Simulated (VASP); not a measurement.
# BeB2 (P4_2/mnm) in VASP: a series of runs

The runs below take BeB2 through single point, with PBEsol.

All numbers are computed with VASP 6.6.1; they aren't measurements. Logs are shortened: lines on timing, memory, paths and dates and some standing lists are left out, and cuts for length are marked.

### 1 The cell of the first run

It takes space group P4_2/mnm (No. 136, tetragonal). Conventional cell: a = 3.647 Å, b = 3.647 Å, c = 3.996 Å, α = 90.00°, β = 90.00°, γ = 90.00°. Within 2.4 Å of Be (site symmetry mmm) lie 6 B at 1.79 to 2.15 Å. B (site symmetry m2m) has 1 B at 1.58 Å and 3 Be at 1.79 to 2.15 Å within 2.2 Å.

### 2 Single point, PBEsol

Contents of INCAR:

```
PREC = Accurate
ENCUT = 520
EDIFF = 1E-7
ISMEAR = -1
SIGMA = 0.1
LREAL = False
LASPH = True
NELM = 80
ALGO = Normal
ISIF = 2
LWAVE = False
LCHARG = True
GGA = PS
LELF = True
LVHAR = True
NBANDS = 17
```

Contents of KPOINTS:

```
regular mesh
0
Gamma
  12 12 11
```

Contents of POSCAR:

```
BeB2
1.0
    3.6472933071      0.0000000000      0.0000000000
    0.0000000000      3.6472933071      0.0000000000
    0.0000000000      0.0000000000      3.9956800669
Be B
2 4
Direct
    0.0000000000      0.0000000000      0.0000000000
    0.5000000000      0.5000000000      0.5000000000
    0.3464008732      0.3464008732      0.0000000000
    0.1535991268      0.8464008732      0.5000000000
    0.6535991268      0.6535991268      0.0000000000
    0.8464008732      0.1535991268      0.5000000000
```

Potentials or basis: VASP PAW PBE potentials, release 64 (Be, B).

On the command line:

```console
> cat potpaw_PBE.64/Be/POTCAR potpaw_PBE.64/B/POTCAR > POTCAR
> mpirun -np 1 vasp_std > vasp.out
```

OUTCAR:

```text
PREC = Accurate
   ENCUT = 520
   EDIFF = 1E-7
   ISMEAR = -1
   LREAL = False
   LASPH = True
   NELM = 80
   ISIF = 2
   GGA = PS

 ion  position               nearest neighbor table
   1  0.000  0.000  0.000-   3 1.79   5 1.79   4 2.15   6 2.15   4 2.15   6 2.15
   2  0.500  0.500  0.500-   4 1.79   6 1.79   5 2.15   3 2.15   3 2.15   5 2.15
   3  0.346  0.346  0.000-   5 1.58   1 1.79   2 2.15   2 2.15
   4  0.154  0.846  0.500-   6 1.58   2 1.79   1 2.15   1 2.15
   5  0.654  0.654  0.000-   3 1.58   1 1.79   2 2.15   2 2.15
   6  0.846  0.154  0.500-   4 1.58   2 1.79   1 2.15   1 2.15

  LATTYP: Found a simple tetragonal cell.
 ALAT       =     3.6472933071
 C/A-ratio  =     1.0955192606

  Lattice vectors:

 A1 = (   3.6472933071,   0.0000000000,   0.0000000000)
 A2 = (   0.0000000000,   3.6472933071,   0.0000000000)
 A3 = (   0.0000000000,   0.0000000000,   3.9956800669)

Analysis of symmetry for initial positions (statically):
=====================================================================
 Subroutine PRICEL returns:
 Original cell was already a primitive cell.

 Routine SETGRP: Setting up the symmetry group for a
 simple tetragonal supercell.

 Subroutine GETGRP returns: Found 16 space group operations
 (whereof  8 operations were pure point group operations)
 out of a pool of 16 trial point group operations.

The static configuration has the point symmetry D_2h.
 The point group associated with its full space group is D_4h.

Analysis of symmetry for dynamics (positions and initial velocities):
=====================================================================
 Subroutine PRICEL returns:
 Original cell was already a primitive cell.

 Routine SETGRP: Setting up the symmetry group for a
 simple tetragonal supercell.

 Subroutine GETGRP returns: Found 16 space group operations
 (whereof  8 operations were pure point group operations)
 out of a pool of 16 trial point group operations.

The dynamic configuration has the point symmetry D_2h.
 The point group associated with its full space group is D_4h.

 Subroutine INISYM returns: Found 16 space group operations
 (whereof  8 operations are pure point group operations),
 and found     1 'primitive' translations

----------------------------------------------------------------------------------------

                                     Primitive cell

  volume of cell :      53.1535

  direct lattice vectors                    reciprocal lattice vectors
     3.647293307  0.000000000  0.000000000     0.274175921  0.000000000  0.000000000
     0.000000000  3.647293307  0.000000000     0.000000000  0.274175921  0.000000000
     0.000000000  0.000000000  3.995680067     0.000000000  0.000000000  0.250270288

  length of vectors
     3.647293307  3.647293307  3.995680067     0.274175921  0.274175921  0.250270288

  position of ions in fractional coordinates (direct lattice)
     0.000000000  0.000000000  0.000000000
     0.500000000  0.500000000  0.500000000
     0.346400873  0.346400873  0.000000000
     0.153599127  0.846400873  0.500000000
     0.653599127  0.653599127  0.000000000
     0.846400873  0.153599127  0.500000000

  ion indices of the primitive-cell ions
   primitive index   ion index
                 1           1
                 2           2
                 3           3
                 4           4
                 5           5
                 6           6

----------------------------------------------------------------------------------------

 KPOINTS: regular mesh

Automatic generation of k-mesh.
 Grid dimensions read from file:
 generate k-points for:   12   12   11

 Generating k-lattice:

  Cartesian coordinates                     Fractional coordinates (reciprocal lattice)
     0.022847993  0.000000000  0.000000000     0.083333333  0.000000000  0.000000000
     0.000000000  0.022847993  0.000000000     0.000000000  0.083333333  0.000000000
     0.000000000  0.000000000  0.022751844     0.000000000  0.000000000  0.090909091

  Length of vectors
     0.022847993  0.022847993  0.022751844

  Shift w.r.t. Gamma in fractional coordinates (k-lattice)
     0.000000000  0.000000000  0.000000000

 Subroutine IBZKPT returns following result:
 ===========================================

 Found    168 irreducible k-points:

 Following reciprocal coordinates:
            Coordinates               Weight
  0.000000  0.000000  0.000000      1.000000
  0.083333  0.000000  0.000000      4.000000
  0.166667  0.000000  0.000000      4.000000
  0.250000  0.000000  0.000000      4.000000
  0.333333  0.000000  0.000000      4.000000
  0.416667  0.000000  0.000000      4.000000
[... 16 lines left out ...]
  0.333333  0.333333  0.000000      4.000000
  0.416667  0.333333  0.000000      8.000000
 [... further k-points ...]
   k-points           NKPTS =    168   k-points in BZ     NKDIM =    168   number of bands    NBANDS=     17
   number of dos      NEDOS =    301   number of ions     NIONS =      6
   total plane-waves  NPLWV =  23520
   dimension x,y,z NGX =    28 NGY =   28 NGZ =   30
   dimension x,y,z NGXF=    56 NGYF=   56 NGZF=   60
   ions per type =               2   4
   NGX,Y,Z   is equivalent  to a cutoff of  12.76, 12.76, 12.48 a.u.
   NGXF,Y,Z  is equivalent  to a cutoff of  25.53, 25.53, 24.96 a.u.
 SYSTEM =  unknown system
   PREC   = accura    normal or accurate (medium, high low for compatibility)
   ISTART =      0    job   : 0-new  1-cont  2-samecut
   ICHARG =      2    charge: 1-file 2-atom 10-const
   ISPIN  =      1    spin polarized calculation?
   LNONCOLLINEAR =      F non collinear calculations
   LSORBIT =      F    spin-orbit coupling
   LASPH  =      T    aspherical Exc in radial PAW
   ENCUT  =  520.0 eV  38.22 Ry    6.18 a.u.   6.78  6.78  7.43*2*pi/ulx,y,z
   NELM   =     80;   NELMIN=  2; NELMDL= -5     # of ELM steps
   EDIFF  = 0.1E-06   stopping-criterion for ELM
   LREAL  =      F    real-space projection
   EDIFFG = 0.1E-05   stopping-criterion for IOM
   NSW    =      0    number of steps for IOM
   IBRION =     -1    ionic relax: 0-MD 1-quasi-New 2-CG
   NFREE  =      0    steps in history (QN), initial steepest desc. (CG)
   ISIF   =      2    stress and relaxation
   ISYM   =      2    0-nonsym 1-usesym 2-fastsym
   POTIM  = 0.5000    time-step for ionic-motion
   TEBEG  =    0.0;   TEEND  =   0.0 temperature during run
   PSTRESS=    0.0 pullay stress
   NELECT =      16.0000    total number of electrons
   NUPDOWN=      -1.0000    fix difference up-down
   EMIN   =  10.00;   EMAX   =-10.00  energy-range for DOS
   EFERMI =   0.00;   METHOD = LEGACY
   ISMEAR =    -1;   SIGMA  =   0.10  broadening in eV -4-tet -1-fermi 0-gaus
   EFERMI_NEDOS =   21; number of points for ismear=-14 and -15
   IALGO  =     38    algorithm
   IMIX   =      4    mixing-type and parameters
     AMIX     =   0.40;   BMIX     =  1.00
     AMIX_MAG =   1.60;   BMIX_MAG =  1.00
  volume/ion in A,a.u.               =       8.86        59.78
  Fermi-wavevector in a.u.,A,eV,Ry     =   1.097162  2.073336 16.378213  1.203765
  Thomas-Fermi vector in A             =   2.233517
   LORBIT       =      0    0 simple, 1 ext, 2 COOP (PROOUT), +10 PAW based schemes
   GGA     = PS    functional components
   LHFCALC =     F    Hartree Fock is set to
   AEXX    =    0.0000 exact exchange contribution
   IVDW    =     0    specifies the selected vdW correction
   LEPSILON=     F    determine dielectric tensor
   LRPA    =     F    only Hartree local field effects (RPA)
 non-spin polarized calculation
  energy-cutoff  :      520.00
  volume of cell :       53.15
 maximum number of plane-waves:      1484
 NGX is ok and might be reduce to    28
   NGX = 13   NGY = 13   NGZ = 15

 number of electron      15.9999999 magnetization

 Free energy of the ion-electron system (eV)
  ---------------------------------------------------
  ext. energy  EPLUGINS =         0.00000000
  ---------------------------------------------------
  free energy    TOTEN  =       -28.91450999 eV

  energy without entropy =      -28.86061434  energy(sigma->0) =      -28.88756217

 E-fermi :   4.8634     XC(G=0): -10.7941

 val. band max:        4.8538442422   @ k =   0.5000   0.2500   0.1818
 cond. band min:       4.8886724040   @ k =   0.5000   0.1667   0.1818
 fundamental gap:      0.0348281618
 Fermi energy:         4.8633974449

 k-point     1 :       0.0000    0.0000    0.0000
  band No.  band energies     occupation
      1      -7.8387      2.00000
      2      -2.4138      2.00000
      3      -1.0739      2.00000
      4       0.8225      2.00000
      5       0.8225      2.00000
      6       2.4145      2.00000
[... 9 lines left out ...]
     16       9.8680      0.00000
     17      12.4899      0.00000

 k-point     2 :       0.0833    0.0000    0.0000
  band No.  band energies     occupation
      1      -7.7791      2.00000
      2      -2.5298      2.00000
      3      -1.0061      2.00000
      4       0.5569      2.00000
      5       0.8648      2.00000
      6       2.4571      2.00000
[... 9 lines left out ...]
     16      10.2719      0.00000
     17      12.9113      0.00000

 k-point     3 :       0.1667    0.0000    0.0000
  band No.  band energies     occupation
      1      -7.6006      2.00000
      2      -2.9068      2.00000
      3      -0.8034      2.00000
      4       0.1876      2.00000
      5       0.9852      2.00000
      6       2.5122      2.00000
[... 392 lines left out ...]
 k-point    23 :       0.3333    0.3333    0.0000
  band No.  band energies     occupation
      1      -5.9734      2.00000
      2      -3.9594      2.00000
      3      -2.2806      2.00000
      4      -0.5012      2.00000
      5       0.9469      2.00000
      6       2.5532      2.00000
[... 9 lines left out ...]
     16      13.9957      0.00000
     17      14.4071      0.00000

 k-point    24 :       0.4167    0.3333    0.0000
  band No.  band energies     occupation
      1      -5.4759      2.00000
      2      -4.3271      2.00000
      3      -2.2512      2.00000
      4      -1.2128      2.00000
      5       1.4317      2.00000
      6       2.4446      2.00000
[... 9 lines left out ...]
     16      13.9379      0.00000
     17      14.8174      0.00000

 [... further k-points ...]

------------------------ aborting loop because EDIFF is reached ----------------------------------------

  FORCE on cell =-STRESS in cart. coord.  units (eV):
  Direction    XX          YY          ZZ          XY          YZ          ZX
  --------------------------------------------------------------------------------------
  -------------------------------------------------------------------------------------
  Total        1.1215917      1.1215917      0.5908644      0.0000000      0.0000000      0.0000000
  in kB       33.8075177     33.8075177     17.8100988      0.0000000      0.0000000      0.0000000
  external PRESSURE =      28.4750447 kB  Pullay stress =       0.0000000 kB

 VOLUME and BASIS-vectors are now :
 -----------------------------------------------------------------------------
  energy-cutoff  :      520.00
  volume of cell :       53.15
      direct lattice vectors                 reciprocal lattice vectors
     3.647293307  0.000000000  0.000000000     0.274175921  0.000000000  0.000000000
     0.000000000  3.647293307  0.000000000     0.000000000  0.274175921  0.000000000
     0.000000000  0.000000000  3.995680067     0.000000000  0.000000000  0.250270288

 POSITION                                       TOTAL-FORCE (eV/Angst)
 -----------------------------------------------------------------------------------
      0.00000      0.00000      0.00000         0.000000      0.000000      0.000000
      1.82365      1.82365      1.99784         0.000000      0.000000      0.000000
      1.26343      1.26343      0.00000        -0.090863     -0.090863     -0.000000
      0.56022      3.08707      1.99784         0.090863     -0.090863     -0.000000
      2.38387      2.38387      0.00000         0.090863      0.090863      0.000000
      3.08707      0.56022      1.99784        -0.090863      0.090863      0.000000
 -----------------------------------------------------------------------------------
    total drift:                               -0.000000      0.000000     -0.000000

  FREE ENERGIE OF THE ION-ELECTRON SYSTEM (eV)
  ---------------------------------------------------
  free  energy   TOTEN  =       -28.9145099887 eV

  energy  without entropy=      -28.8606143427  energy(sigma->0) =      -28.88756217
```

Wall time 66 s (1 thread of Oxide Virtual Turin-like, shared host); peak memory 0.22 GiB.

Results:

- Free energy: -28.9145 eV
- Pressure: 2.8 GPa
- Largest force: 0.128 eV/Å
- Band gap on the k mesh: zero (bands 8 and 9 overlap by 1.76 eV)

Forces on the atoms (eV/Å):
```
Be   0.000  0.000  0.000
Be   0.000  0.000  0.000
B   -0.091 -0.091  0.000
B    0.091 -0.091  0.000
B    0.091  0.091  0.000
B   -0.091  0.091  0.000
```

Caveat: the PAW data sets were made with another functional, which shifts forces and pressure a little.

[end of part 1 of 2]

The gap in the log of VASP goes by the Fermi energy; the results here count the filled bands.